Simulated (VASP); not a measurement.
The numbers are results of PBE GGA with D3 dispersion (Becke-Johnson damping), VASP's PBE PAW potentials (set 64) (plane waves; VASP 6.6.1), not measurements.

VASP input:

INCAR:
```
ALGO  =  Normal
DIPOL  =  0.5 0.5 0.5
EDIFF  =  1E-6
ENCUT  =  450
GGA  =  PE
IDIPOL  =  3
ISMEAR  =  1
IVDW  =  12
LASPH  =  .TRUE.
LCHARG  =  .FALSE.
LDIPOL  =  .TRUE.
LMAXMIX  =  4
LORBIT  =  11
LREAL  =  Auto
LVHAR  =  .TRUE.
LWAVE  =  .FALSE.
NELM  =  100
NELMIN  =  4
PREC  =  Normal
SIGMA  =  0.1
SYMPREC  =  1E-4
SYSTEM  =  C on Ti
```

KPOINTS:
```
Automatic
0
Gamma
 6 6 1
```

### POSCAR
```
C on Ti
49.840
  0.0987158909   0.0000000000   0.0000000000
 -0.0493579454   0.0854904695   0.0000000000
  0.0000000000   0.0000000000   0.5000000000
Ti C
12 8
Cart
 -0.0164218451   0.0854370595   0.1600037153
 -0.0164364507   0.0854623571   0.2505272773
  0.0164613255   0.0284817372   0.2036774394
  0.0168245977   0.0278525312   0.2964483332
  0.0328436408   0.0569936748   0.1600037153
  0.0328728520   0.0569936748   0.2505272773
  0.0658193203   0.0000150575   0.2036774394
  0.0661825925   0.0006442635   0.2964483332
 -0.0164217957   0.0285502047   0.1600037153
 -0.0164364013   0.0285249071   0.2505272773
  0.0657931906   0.0569936748   0.2036774394
  0.0650666461   0.0569936748   0.2964483332
  0.0493579948   0.0284967947   0.3369661003
  0.0244757116   0.0426735500   0.3401882506
  0.0244757609   0.0713137142   0.3401882506
  0.0001637114   0.0853502826   0.3401882506
  0.0001637607   0.0286369816   0.3401882506
 -0.0246394229   0.0429571064   0.3401882506
 -0.0246393736   0.0710301577   0.3401882506
  0.0000000000   0.0000000000   0.3369661003
```

POTCAR, in this order: Ti C (PBE.64 set). Program: vasp_std. Read from the step before: WAVECAR.

The resulting files:

OSZICAR:
```
       N       E                     dE             d eps       ncg     rms          rms(c)
DAV:   1    -0.162841913316E+03   -0.16284E+03   -0.99753E-03  1284   0.517E-01    0.578E-01
DAV:   2    -0.165271309622E+03   -0.24294E+01   -0.43027E+00  1196   0.988E+00    0.979E+00
DAV:   3    -0.162799292391E+03    0.24720E+01   -0.30652E+00  1249   0.925E+00    0.484E-01
DAV:   4    -0.162832185999E+03   -0.32894E-01   -0.41387E-01  1068   0.162E+00    0.203E-01
DAV:   5    -0.162834688512E+03   -0.25025E-02   -0.34625E-02  1025   0.634E-01    0.213E-01
DAV:   6    -0.162833672855E+03    0.10157E-02   -0.34023E-03  1132   0.234E-01    0.956E-02
DAV:   7    -0.162833613598E+03    0.59258E-04   -0.45753E-04  1092   0.761E-02    0.746E-02
DAV:   8    -0.162833526467E+03    0.87131E-04   -0.52005E-04  1172   0.805E-02    0.479E-02
DAV:   9    -0.162833493057E+03    0.33410E-04   -0.12934E-04  1092   0.473E-02    0.207E-02
DAV:  10    -0.162833492378E+03    0.67934E-06   -0.60388E-05  1036   0.269E-02    0.677E-03
DAV:  11    -0.162833492788E+03   -0.41086E-06   -0.25950E-06   692   0.872E-03
   1 F= -.17036832E+03 E0= -.17037102E+03  d E =0.811143E-02
```

OUTCAR:
```
------------------------ aborting loop because EDIFF is reached ----------------------------------------
 Edisp (eV)   -7.53482
  FORCE on cell =-STRESS in cart. coord.  units (eV):
  Direction    XX          YY          ZZ          XY          YZ          ZX
  --------------------------------------------------------------------------------------
  Total       9.94043     9.94043     0.17475     0.00000     0.00000     0.00000
  in kB      30.48644    30.48644     0.53593     0.00000     0.00000     0.00000
  external pressure =       20.50 kB  Pullay stress =        0.00 kB
  volume of cell :      522.41
      direct lattice vectors                 reciprocal lattice vectors
     4.920000000  0.000000000  0.000000000     0.203252033  0.117347615  0.000000000
    -2.460000000  4.260845000  0.000000000     0.000000000  0.234695231  0.000000000
     0.000000000  0.000000000 24.920000000     0.000000000  0.000000000  0.040128411
 POSITION                                       TOTAL-FORCE (eV/Angst)
 -----------------------------------------------------------------------------------
     -0.81846      4.25818      7.97459         0.001201     -0.002080     -0.005038
     -0.81919      4.25944     12.48628         0.000809     -0.001401      0.010036
      0.82043      1.41953     10.15128         0.001244     -0.002155     -0.026512
      0.83854      1.38817     14.77498         0.002368     -0.004101      0.013325
      1.63693      2.84056      7.97459        -0.002401     -0.000000     -0.005038
      1.63838      2.84056     12.48628        -0.001618     -0.000000      0.010036
      3.28043      0.00075     10.15128         0.001244      0.002155     -0.026512
      3.29854      0.03211     14.77498         0.002368      0.004101      0.013325
     -0.81846      1.42294      7.97459         0.001201      0.002080     -0.005038
     -0.81919      1.42168     12.48628         0.000809      0.001401      0.010036
      3.27913      2.84056     10.15128        -0.002488     -0.000000     -0.026512
      3.24292      2.84056     14.77498        -0.004736     -0.000000      0.013325
      2.46000      1.42028     16.79439        -0.000000     -0.000000      0.003124
      1.21987      2.12685     16.95498         0.012941     -0.022184      0.003052
      1.21987      3.55428     16.95498         0.012941      0.022184      0.003052
      0.00816      4.25386     16.95498         0.012741      0.022299      0.003052
      0.00816      1.42727     16.95498         0.012741     -0.022299      0.003052
     -1.22803      2.14098     16.95498        -0.025682     -0.000115      0.003052
     -1.22803      3.54014     16.95498        -0.025682      0.000115      0.003052
      0.00000      0.00000     16.79439        -0.000000     -0.000000      0.003124
 -----------------------------------------------------------------------------------
    total drift:                               -0.001903      0.001099      0.003704
  FREE ENERGIE OF THE ION-ELECTRON SYSTEM (eV)
  ---------------------------------------------------
  free  energy   TOTEN  =      -170.3683153491 eV

  energy  without entropy=     -170.3764267781  energy(sigma->0) =     -170.37101916

 total charge

# of ion       s       p       d       tot
------------------------------------------
    1        0.588   0.476   2.449   3.514
    2        0.582   0.642   2.457   3.681
    3        0.593   0.645   2.512   3.751
    4        0.517   0.618   2.574   3.710
    5        0.588   0.476   2.449   3.514
    6        0.582   0.642   2.457   3.681
    7        0.593   0.645   2.512   3.751
    8        0.517   0.618   2.574   3.710
    9        0.588   0.476   2.449   3.514
   10        0.582   0.642   2.457   3.681
   11        0.593   0.645   2.512   3.751
   12        0.517   0.618   2.574   3.710
   13        0.850   1.796   0.000   2.645
   14        0.862   1.822   0.000   2.685
   15        0.862   1.822   0.000   2.685
   16        0.862   1.822   0.000   2.685
   17        0.862   1.822   0.000   2.685
   18        0.862   1.822   0.000   2.685
   19        0.862   1.822   0.000   2.685
   20        0.850   1.796   0.000   2.645
--------------------------------------------------
tot         13.714  21.671  29.980  65.365
```
(Selected blocks of OUTCAR.)

At this cut-off the stress carries a Pulay error, which pulls relaxed volumes low.

The cell is a graphene sheet on a four-layer Ti slab, with vacuum above and below. The titanium is squeezed in plane to fit graphene's lattice, and this strain, not the Pulay error, is the main source of the large in-plane stress.
